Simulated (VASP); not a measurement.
VASP runs on HfO$_{2}$ (fluorite) share one base input (PBE GGA, plane waves, VASP's PBE PAW potentials (set 64)) and change the settings named in each case.

**INCAR**
```
ALGO = Normal
EDIFF = 1E-6
ENCUT = 520
GGA = PE
ISIF = 2
ISMEAR = 0
LASPH = .TRUE.
LCHARG = .FALSE.
LMAXMIX = 6
LREAL = .FALSE.
LWAVE = .FALSE.
NELM = 100
PREC = Accurate
SIGMA = 0.05
SYSTEM = HfO2
```

POSCAR:
```
HfO2
1
    0.0000000000     2.5050600000     2.4654100000
    2.4912260000     0.0000000000     2.4654100000
    2.4912260000     2.5050600000     0.0000000000
Hf O
1 2
Direct
  0.0000000000   0.0000000000   0.0000000000
  0.2500000000   0.2500000000   0.2500000000
  0.7393630000   0.7606370000   0.7606370000
```

### KPOINTS
```
K-points
0
gamma
  7 7 7
0 0 0
```

POTCAR, in this order: Hf_pv O (PBE.64 set). Program: vasp_std.

```csv
change,E(σ→0) (eV/atom),largest force (eV/Å),−TS (eV)
base run,-10.0427,0.711,0.0000
NELECT = 21.5,?,?,?
NELECT = 21.9,-10.1955,0.702,-0.0010
NELECT = 21.98,-10.0746,0.711,-0.0003
NELECT = 22.02,-9.9841,0.717,-0.0005
NELECT = 22.1,-9.7456,0.736,-0.0011
NELECT = 22.5,-8.5175,0.722,-0.0061
```

Problem. Fill in the missing entries.

Solution. 
- NELECT = 21.5, E(σ→0) (eV/atom): -10.7380
- NELECT = 21.5, largest force (eV/Å): 0.688
- NELECT = 21.5, −TS (eV): -0.0020

Charged cells carry a uniform compensating background. Unless said otherwise, spin-orbit coupling is left out, though it shifts the bands of the heavy elements here.

Left out are runs that ran out of time, are held back, or changed the cell or the kind of run, fixed moments of cells without a moment, rows past the twelfth, gaps on odd meshes, pressures of charged cells and columns that move by less than the noise.

The compound is HfO2 in the fluorite structure, the high-temperature cubic form, which is unstable at 0 K; the monoclinic form is the stable one. The cell was not relaxed at this level, it is distorted from the ideal structure.
